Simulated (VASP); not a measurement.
VASP runs on Nb (space group Im-3m) share one base input (PBE GGA, plane waves, VASP's PBE PAW potentials (set 64)) and change the settings named in each case.

### KPOINTS
```
Automatic mesh
0
Gamma
  11 11 11
```

INCAR:
```
# general
SYSTEM =Nb
PREC   =Accurate
ENCUT  =300
LREAL  =.False.
LASPH  =.True.

# electronic loop
EDIFF  =1E-6
NELM   =100
ALGO   =Normal
LMAXMIX=4

# smearing
ISMEAR =-1
SIGMA  =0.1

# functional
GGA    =PE

# ions
ISIF   =2

# output
LWAVE  =.False.
LCHARG =.False.
```

**POSCAR**
```
Nb
1
   -1.6836970000     1.6836970000     1.6836970000
    1.6836970000    -1.6836970000     1.6836970000
    1.6836970000     1.6836970000    -1.6836970000
Nb
1
Direct
  0.0000000000   0.0000000000   0.0000000000
```

POTCAR, in this order: Nb_sv (PBE.64 set). Program: vasp_std.

```csv
change,E(σ→0) (eV/atom),pressure (GPa),−TS (eV)
base run,-10.1742,-8.82,-0.0546
"GGA removed, POTCAR Nb_sv (LDA.64 set)",-11.1278,-17.75,-0.0551
"GGA_COMPAT = .FALSE., LNONCOLLINEAR = .TRUE., LSORBIT = .TRUE., MAGMOM = 0.0 0.0 0.0, program vasp_ncl",-10.2599,-8.83,-0.0548
KPOINTS 6×6×6 Γ-centred mesh,-10.1469,-10.47,-0.0576
```
 Energies of different potentials or functionals have different zeros.  At 300 eV the pressure can carry a Pulay error.

Left out are runs that ran out of time, are held back, or changed the cell or the kind of run, fixed moments of cells without a moment, rows past the twelfth, gaps on odd meshes, pressures of charged cells and columns that move by less than the noise.

The structure comes from a computed database's Nb entry; how it stands against other phases isn't given here. The cell was not relaxed at this level, its lattice was scaled by up to 2.5 %.
